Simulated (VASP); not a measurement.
**ICl3 (space group P-1): computed properties**

The numbers are results of r2SCAN meta-GGA, VASP's PBE PAW potentials (set 64) (plane waves; VASP), not measurements.

* **space group**: P-1 (2)
* **cell**: a = 5.5579 Å, b = 5.8259 Å, c = 8.4459 Å, α = 71.93°, β = 79.40°, γ = 82.05°
* **volume per atom**: 31.82 Å³/atom
* **band gap (over mesh and band path)**: 1.94 eV
* **smallest direct gap (over mesh and band path)**: 1.96 eV
* **band-edge character**: indirect, V to Z
* **density**: 3.04 g/cm³

```
CELL_PARAMETERS angstrom
      5.55753    -0.05662    -0.01883
      0.86435     5.76143     0.00590
      1.60518     2.40056     7.93692
ATOMIC_POSITIONS crystal
  I  0.18134 0.00086 0.18472
  I  0.81866 0.99914 0.81528
  Cl 0.87078 0.71444 0.13669
  Cl 0.12922 0.28556 0.86331
  Cl 0.21141 0.73344 0.45764
  Cl 0.78859 0.26656 0.54236
  Cl 0.54556 0.73115 0.79550
  Cl 0.45444 0.26885 0.20450
```

Unless said otherwise, spin-orbit coupling is left out, though it shifts the bands of the heavy elements here.

The structure comes from a measured ICl3 entry of the Crystallography Open Database, whose conditions weren't checked. It was relaxed first. Symmetry was kept, so distortions that lower it aren't found.
